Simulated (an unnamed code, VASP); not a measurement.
# Cross-check of LiSc between VASP and the unnamed code, part 2 of 2

One calculation is typed for both programs; each brings its own data sets. How far apart do they land? The cell is generated by rule, not measured, and may not be a known phase. The cell is taken from a series of runs on this material, whose earlier steps may have relaxed, scaled, displaced or heated it; both programs get it as it stands.

VASP 6.6.1 and the unnamed code.

So far: Starting point; the unnamed code: zone-centre phonons, PBEsol.

### Step 3. VASP: zone-centre phonons, PBEsol

Level of this step: PBEsol; plane waves and PAW (Sc_sv, Li_sv); invented cell (VASP).

The same cell, functional, mesh and smearing now go to VASP, with its own data sets.

Lines of VASP's logs that name or quote its potential files are left out.

INCAR

```
SYSTEM = LiSc
PREC = Accurate
ENCUT = 750
EDIFF = 1E-08
NELM = 120
ISMEAR = 1
SIGMA = 0.2
LREAL = .FALSE.
ALGO = Normal
GGA = PS
NBANDS = 13
LASPH = .TRUE.
LORBIT = 11
LWAVE = .FALSE.
LCHARG = .FALSE.
ISIF = 2
IBRION = 8
GGA_COMPAT = .FALSE.
KPAR = 2
```

POSCAR

```
LiSc
1.0
    3.4156720043      0.0000000000      0.0000000000
    0.0000000000      3.4156720043      0.0000000000
    0.0000000000      0.0000000000      3.4156720043
Sc Li
1 1
Direct
    0.5000000000      0.5000000000      0.5000000000
    0.0000000000      0.0000000000      0.0000000000
```

KPOINTS

```
Automatic mesh
0
Gamma
12 12 12
0 0 0
```

PAW data sets: Sc_sv and Li_sv (PBE family, release 64).

Started as:

```sh
$ mpirun -np 2 vasp_std
```

Numbers of over 12 decimals in the logs are rounded to 6 here.

What it wrote:

```text
[banner, memory and clock lines left out]
running    2 mpi-ranks, on    1 nodes
 distrk:  each k-point on    1 cores,    2 groups
 distr:  one band on    1 cores,    1 groups

 POSCAR found type information on POSCAR ScLi
 POSCAR found :  2 types and       2 ions
|                                                                             |
|               ----> ADVICE to this user running VASP <----                  |
|                                                                             |
|     You enforced a specific xc type in the INCAR file but a different       |
|     [... a line on the potential file left out ...]
|     I HOPE YOU KNOW WHAT YOU ARE DOING!                                     |
|                                                                             |

 LDA part: xc-table for (Slater+PW92), standard interpolation
 POSCAR, INCAR and KPOINTS ok, starting setup
 FFT: planning ... GRIDC
 FFT: planning ... GRID_SOFT
 FFT: planning ... GRID
 WAVECAR not read
 entering main loop
       N       E                     dE             d eps       ncg     rms          rms(c)
DAV:   1     0.168965386731E+03    0.16897E+03   -0.77982E+03  2184   0.142E+03
DAV:   2    -0.287421430564E+01   -0.17184E+03   -0.16756E+03  2269   0.388E+02
DAV:   3    -0.921764968389E+01   -0.63434E+01   -0.61641E+01  3169   0.886E+01
DAV:   4    -0.975423675654E+01   -0.53659E+00   -0.53525E+00  3471   0.179E+01
DAV:   5    -0.976223622138E+01   -0.79995E-02   -0.79936E-02  2997   0.214E+00    0.589E+00
DAV:   6    -0.820886029543E+01    0.15534E+01   -0.31125E+00  3451   0.201E+01    0.136E+00
DAV:   7    -0.811810525928E+01    0.90755E-01   -0.27682E-01  3633   0.504E+00    0.746E-01
DAV:   8    -0.811359743463E+01    0.45078E-02   -0.83817E-02  3291   0.396E+00    0.463E-01
DAV:   9    -0.810688799945E+01    0.67094E-02   -0.29750E-02  3307   0.195E+00    0.847E-02
DAV:  10    -0.810666343682E+01    0.22456E-03   -0.89662E-04  3364   0.320E-01    0.141E-02
DAV:  11    -0.810666648025E+01   -0.30434E-05   -0.41860E-05  3592   0.566E-02    0.726E-03
DAV:  12    -0.810666498037E+01    0.14999E-05   -0.83340E-06  3436   0.308E-02    0.205E-03
DAV:  13    -0.810666493090E+01    0.49462E-07   -0.63418E-08  2529   0.181E-03    0.162E-03
DAV:  14    -0.810666480483E+01    0.12608E-06   -0.11509E-07  3417   0.426E-03    0.764E-05
DAV:  15    -0.810666479822E+01    0.66136E-08   -0.16439E-09  1261   0.440E-04
   1 F= -.81066648E+01 E0= -.81062213E+01  d E =-.133051E-02
 Linear response reoptimize wavefunctions to high precision
DAV:   1    -0.810666479691E+01    0.13063E-08   -0.17916E-10  1490   0.200E-04
DAV:   2    -0.810666479689E+01    0.16598E-10   -0.48558E-11  1127   0.115E-04
 Linear response DOF=           2
 Linear response progress:
  Degree of freedom:   1/  2
       N       E                     dE             d eps       ncg     rms          rms(c)
RMM:   1    -0.759005851789E+00   -0.75901E+00   -0.66651E+01  5318   0.207E+02
RMM:   2    -0.754779748011E+00    0.42261E-02   -0.10491E-01  7697   0.419E+00    0.142E-01
RMM:   3    -0.755115581192E+00   -0.33583E-03   -0.25330E-02  9677   0.158E+00    0.353E-02
RMM:   4    -0.753881777085E+00    0.12338E-02   -0.25419E-03 10599   0.508E-01    0.274E-02
RMM:   5    -0.753689137096E+00    0.19264E-03   -0.75299E-04 11351   0.203E-01    0.908E-03
RMM:   6    -0.753767346462E+00   -0.78209E-04   -0.87005E-05 10910   0.778E-02    0.785E-03
RMM:   7    -0.753824953392E+00   -0.57607E-04   -0.23061E-05 11633   0.298E-02    0.616E-03
RMM:   8    -0.754050668229E+00   -0.22571E-03   -0.72241E-06 10462   0.182E-02    0.197E-03
RMM:   9    -0.754042842951E+00    0.78253E-05   -0.32914E-06 11552   0.807E-03    0.801E-04
RMM:  10    -0.754045249253E+00   -0.24063E-05   -0.15894E-06 12027   0.405E-03    0.931E-04
RMM:  11    -0.754022301598E+00    0.22948E-04   -0.74177E-07 11480   0.248E-03    0.112E-04
RMM:  12    -0.754016585900E+00    0.57157E-05   -0.35623E-07 12024   0.152E-03    0.169E-04
RMM:  13    -0.754016671632E+00   -0.85732E-07   -0.28330E-07 12392   0.903E-04    0.178E-04
RMM:  14    -0.754017033205E+00   -0.36157E-06   -0.18900E-07 11800   0.659E-04    0.175E-04
RMM:  15    -0.754018503650E+00   -0.14704E-05   -0.12545E-07 11363   0.545E-04    0.111E-04
RMM:  16    -0.754019232880E+00   -0.72923E-06   -0.12468E-07 11992   0.388E-04    0.830E-05
RMM:  17    -0.754020148809E+00   -0.91593E-06   -0.14040E-07 11992   0.295E-04    0.470E-05
RMM:  18    -0.754020630767E+00   -0.48196E-06   -0.99726E-08 12467   0.218E-04    0.284E-05
RMM:  19    -0.754021275276E+00   -0.64451E-06   -0.86781E-08 11707   0.189E-04    0.425E-06
RMM:  20    -0.754021349257E+00   -0.73982E-07   -0.67357E-08 12603   0.149E-04    0.329E-06
RMM:  21    -0.754021359767E+00   -0.10510E-07   -0.61974E-08 11757   0.123E-04    0.408E-06
RMM:  22    -0.754021356663E+00    0.31036E-08   -0.20899E-08 11044   0.105E-04    0.677E-06
 first order change of Fermi-energy  -0.43661E-03
 force on displaced ion       1 direction 1 :  -3.140   0.000  -0.000
 Linear response progress:
  Degree of freedom:   2/  2
       N       E                     dE             d eps       ncg     rms          rms(c)
RMM:   1    -0.183202452022E+00   -0.18320E+00    0.65124E+00  6507   0.185E+01
RMM:   2    -0.193822492235E+00   -0.10620E-01   -0.30955E-02  9821   0.114E+00    0.410E-02
RMM:   3    -0.194061623618E+00   -0.23913E-03   -0.15830E-03 10937   0.225E-01    0.257E-02
RMM:   4    -0.194118056335E+00   -0.56433E-04   -0.36735E-04 11105   0.731E-02    0.724E-03
RMM:   5    -0.194141701229E+00   -0.23645E-04   -0.11765E-04 11564   0.391E-02    0.126E-03
RMM:   6    -0.194156366242E+00   -0.14665E-04   -0.72788E-05 11994   0.221E-02    0.637E-04
RMM:   7    -0.194173198097E+00   -0.16832E-04   -0.49794E-05 12129   0.150E-02    0.306E-04
RMM:   8    -0.194177091820E+00   -0.38937E-05   -0.43177E-05 11647   0.111E-02    0.241E-04
RMM:   9    -0.194186283076E+00   -0.91913E-05   -0.36381E-05 12003   0.909E-03    0.674E-05
RMM:  10    -0.194186901475E+00   -0.61840E-06   -0.33998E-05 11689   0.751E-03    0.336E-05
RMM:  11    -0.194188569577E+00   -0.16681E-05   -0.33151E-05 12242   0.667E-03    0.153E-05
RMM:  12    -0.194188715620E+00   -0.14604E-06   -0.30957E-05 12349   0.616E-03    0.317E-05
RMM:  13    -0.194189731332E+00   -0.10157E-05   -0.30096E-05 11898   0.586E-03    0.165E-05
RMM:  14    -0.194190339797E+00   -0.60847E-06   -0.27729E-05 12449   0.564E-03    0.251E-05
[...]
RMM:  33    -0.194199315270E+00   -0.57600E-06   -0.12699E-05  8862   0.332E-03    0.401E-04
RMM:  34    -0.194200034431E+00   -0.71916E-06   -0.14145E-05 10893   0.317E-03    0.442E-04
RMM:  35    -0.194201033068E+00   -0.99864E-06   -0.12670E-05 12099   0.294E-03    0.472E-04
RMM:  36    -0.194201543909E+00   -0.51084E-06   -0.95485E-06  8928   0.268E-03    0.499E-04
RMM:  37    -0.194202292977E+00   -0.74907E-06   -0.10688E-05 10023   0.247E-03    0.543E-04
RMM:  38    -0.194202890528E+00   -0.59755E-06   -0.76459E-06 10968   0.226E-03    0.578E-04
RMM:  39    -0.194203466701E+00   -0.57617E-06   -0.60093E-06 10335   0.199E-03    0.605E-04
RMM:  40    -0.194204132456E+00   -0.66576E-06   -0.78325E-06 12123   0.182E-03    0.629E-04
 first order change of Fermi-energy   0.17393E-03
 force on displaced ion       2 direction 1 :  -3.248   0.000  -0.000
 Linear response finished
```

From OUTCAR (step 3):

```text
ion  position               nearest neighbor table
   1  0.500  0.500  0.500-   2 2.96   2 2.96   2 2.96   2 2.96   2 2.96   2 2.96   2 2.96   2 2.96

  LATTYP: Found a simple cubic cell.
 ALAT       =     3.4156720043

 Subroutine GETGRP returns: Found 48 space group operations
 (whereof 48 operations were pure point group operations)

The static configuration has the point symmetry O_h .

 Found     84 irreducible k-points:

   k-points           NKPTS =     84   k-points in BZ     NKDIM =     84   number of bands    NBANDS=     13

   dimension x,y,z NGX =    32 NGY =   32 NGZ =   32
   dimension x,y,z NGXF=    64 NGYF=   64 NGZF=   64

   ENCUT  =  750.0 eV  55.12 Ry    7.42 a.u.   7.63  7.63  7.63*2*pi/ulx,y,z

   NELECT =      14.0000    total number of electrons

 k-points in reciprocal lattice and weights: Automatic mesh
   0.00000000  0.00000000  0.00000000       0.001
   0.08333333  0.00000000  0.00000000       0.003
   0.16666667  0.00000000  0.00000000       0.003
   0.25000000  0.00000000  0.00000000       0.003
   0.33333333  0.00000000  0.00000000       0.003
   0.41666667  0.00000000  0.00000000       0.003
   0.50000000  0.00000000  0.00000000       0.002
   0.08333333  0.08333333  0.00000000       0.007
   0.16666667  0.08333333  0.00000000       0.014
[...]
0.50000000  0.50000000  0.41666667       0.003
   0.50000000  0.50000000  0.50000000       0.001

 average (electrostatic) potential at core
       1 -48.4356       2 -61.0641

  Total        0.2933757      0.2933757      0.2933757      0.0000000      0.0000000      0.0000000
  in kB       11.7952256     11.7952256     11.7952256      0.0000000      0.0000000      0.0000000
  external PRESSURE =      11.7952256 kB  Pullay stress =       0.0000000 kB

  energy-cutoff  :      750.00
  volume of cell :       39.85
      direct lattice vectors                 reciprocal lattice vectors
     3.415672004  0.000000000  0.000000000     0.292768158  0.000000000  0.000000000
     0.000000000  3.415672004  0.000000000     0.000000000  0.292768158  0.000000000
     0.000000000  0.000000000  3.415672004     0.000000000  0.000000000  0.292768158

 POSITION                                       TOTAL-FORCE (eV/Angst)
 -----------------------------------------------------------------------------------
      1.70784      1.70784      1.70784         0.000000      0.000000      0.000000
      0.00000      0.00000      0.00000         0.000000      0.000000      0.000000
 -----------------------------------------------------------------------------------
    total drift:                                0.000000     -0.000000     -0.000000

 Eigenvectors and eigenvalues of the dynamical matrix
 ----------------------------------------------------

   1 f  =   11.415835 THz    71.727806 2PiTHz  380.791264 cm-1    47.212078 meV
             X         Y         Z           dx          dy          dz
      1.707836  1.707836  1.707836    -0.361964    0.000000   -0.000000
      0.000000  0.000000  0.000000     0.932192   -0.000000   -0.000000

   2 f  =   11.415835 THz    71.727806 2PiTHz  380.791264 cm-1    47.212078 meV
             X         Y         Z           dx          dy          dz
      1.707836  1.707836  1.707836     0.000000    0.361964   -0.000000
      0.000000  0.000000  0.000000    -0.000000   -0.932192   -0.000000

   3 f  =   11.415835 THz    71.727806 2PiTHz  380.791264 cm-1    47.212078 meV
             X         Y         Z           dx          dy          dz
      1.707836  1.707836  1.707836     0.000000    0.000000   -0.361964
      0.000000  0.000000  0.000000    -0.000000    0.000000    0.932192

   4 f/i=    0.065201 THz     0.409672 2PiTHz    2.174882 cm-1     0.269651 meV
             X         Y         Z           dx          dy          dz
      1.707836  1.707836  1.707836    -0.056401    0.235989    0.900061
      0.000000  0.000000  0.000000    -0.021900    0.091633    0.349487

   5 f/i=    0.065201 THz     0.409672 2PiTHz    2.174882 cm-1     0.269651 meV
             X         Y         Z           dx          dy          dz
      1.707836  1.707836  1.707836    -0.925253    0.081256   -0.079284
      0.000000  0.000000  0.000000    -0.359269    0.031551   -0.030786

   6 f/i=    0.065201 THz     0.409672 2PiTHz    2.174882 cm-1     0.269651 meV
             X         Y         Z           dx          dy          dz
      1.707836  1.707836  1.707836    -0.098527   -0.898159    0.229316
      0.000000  0.000000  0.000000    -0.038257   -0.348749    0.089042

 ELASTIC MODULI CONTR FROM IONIC RELAXATION (kBar)
 Direction    XX          YY          ZZ          XY          YZ          ZX
 --------------------------------------------------------------------------------
 XX           0.0000      0.0000      0.0000      0.0000      0.0000      0.0000
 YY           0.0000      0.0000      0.0000      0.0000      0.0000      0.0000
 ZZ           0.0000      0.0000      0.0000      0.0000      0.0000      0.0000
 XY           0.0000      0.0000      0.0000      0.0000      0.0000      0.0000
 YZ           0.0000      0.0000      0.0000      0.0000      0.0000      0.0000
 ZX           0.0000      0.0000      0.0000      0.0000      0.0000      0.0000
 --------------------------------------------------------------------------------
```

### Step 4. Differences

Known differences besides the potentials themselves: VASP's run holds the zone centre alone; the cutoff is 420 eV in the unnamed code and 750 eV in VASP; the unnamed code makes its cores anew for this functional, VASP keeps those of its PBE data sets. Total energies have different zeros and are not compared.

Compared:

| quantity | unnamed code | VASP | difference |
| --- | --- | --- | --- |
| optical mode 1 to 3 (cm⁻¹) | 376.5 | 380.8 | -1.12 % |

Modes are paired by rising frequency, not by their patterns, so a pair may set unlike modes beside each other; they are those without the splitting of longitudinal modes.

### Step 5. Results

```
r.m.s. difference of the optical zone-centre modes, each program's sorted by frequency (zone-centre phonons, PBEsol) : 4.3 cm⁻¹
difference in optical mode 1 to 3 (zone-centre phonons, PBEsol)                                                      : -1.1 %
```

The r.m.s. difference of the optical zone-centre modes, each program's sorted by frequency is 4.3 cm⁻¹ (zone-centre phonons, PBEsol). Among the rows given in per cent, the largest difference of the zone-centre phonons, PBEsol pair is in optical mode 1 to 3, -1.1 %. Such differences can come from data sets, numerical settings and the points named under the comparisons, not from the functional's error against experiment.

[Lines on the potential files, build, host, timing and source positions are cut from VASP's logs without a mark.]

[Logs are printed without paths, hosts, clocks, repeated set-up lines and the standing remarks that a program may print on its own settings, such as how far it seeks lower states.]

[Hosts, paths, dates, database ids (printed as entryN), source tags and the programs' standing remarks are cut or masked in the printed files.]

[VASP runs that did not converge can be left out without a line of their own.]
